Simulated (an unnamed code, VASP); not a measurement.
OsBr in VASP and in the unnamed code

INCAR

```
SYSTEM = OsBr
  PREC = Accurate
  ENCUT = 600
  EDIFF = 1E-7
  ISMEAR = 0
  SIGMA = 0.1
  LREAL = .False.
  LASPH = .True.
  NELM = 150
  ALGO = Normal
  ISIF = 3
  LWAVE = .False.
  LCHARG = .False.
  ISPIN = 2
  MAGMOM = 0.67 0
  LORBIT = 11
  LMAXMIX = 4
  GGA = PE
  IBRION = 2
  NSW = 90
  EDIFFG = -0.04
```

KPOINTS

```
Automatic mesh
0
Gamma
  6 6 6
  0 0 0
```

Contents of POSCAR:

```
OsBr
1.0
    3.5334950121      0.0000000000      0.0000000000
    0.0000000000      3.5334950121      0.0000000000
    0.0000000000      0.0000000000      3.5334950121
Os Br
1 1
Direct
    0.0000000000      0.0000000000      0.0000000000
    0.5000000000      0.5000000000      0.5000000000
```

Input for the unnamed code:

```yaml
crystal:
  lattice:
    - [3.5334950121, 0.0, 0.0]
    - [0.0, 3.5334950121, 0.0]
    - [0.0, 0.0, 3.5334950121]
  atoms:
    - { symbol: Os, position: [0.0, 0.0, 0.0], spin: 0.67 }
    - { symbol: Br, position: [0.5, 0.5, 0.5] }
basis:
  ecutwfc: 420
kpoints:
  mp_grid: { grid: [6, 6, 6] }
hamiltonian:
  xc: pbe
scf:
  occupations: { method: gaussian, width: 0.1 }
  lower_state_search: "off"
output:
  forces: true
  stress: true
  eigenvalues: true
  populations: true
magnetization:
  spin_polarized: true
relax:
  adjacent_minimum: "off"
  f_tol: 0.04
  max_steps: 70
  cell: { stress_tol: 0.4 }
```

Alike in both runs: task relaxation of cell and atoms; functional PBE; k mesh 6 × 6 × 6; occupations gaussian, width 0.1 eV; collinear spin.

```csv
,VASP,unnamed code
version,VASP 6.6.1,unnamed code
potentials or method,"VASP PAW PBE potentials, release 64 (Os, Br)","scalar-relativistic, plane waves, PAW"
plane-wave cutoff (eV),600,420
valence electrons in the cell,15,23
```

```tsv
	VASP	unnamed code	unnamed code less VASP
gap on the k mesh at the Fermi level, each at its own relaxed structure (eV)	none	none	-
net moment per atom (μB)	0.00	0.00	0.000
relaxed volume (Å³/atom)	16.58	16.53	-0.054
relaxed cell length with the largest relative difference (Å)	3.213	3.209	-0.0035
energy change over the relaxation (meV/atom)	-449	-452	-3.6
```

A gap of «none» marks a metal or a gap that the smearing closes. The two sets of potentials don't hold the same shells in valence. The unnamed code warned: «seeded_moment_not_kept».

Caveats: the volume moved by over 15 % (VASP). The runs have no spin-orbit coupling, so splittings on Os are missing.

Run times:

- unnamed code: 15 s of wall time on 1 thread of an Intel Xeon 6975P-C (Granite Rapids), started by `dft run input.yaml --threads 1 --pin off --max-ram 2560MiB --backend cpu --events-out ev --progress --plain --runs-dir out`.

Each run was timed once on a shared host, so it is rough. The unnamed code's time covers its whole relaxation, of 6 steps. The unnamed code was a development build. These times show the scale of the cost.
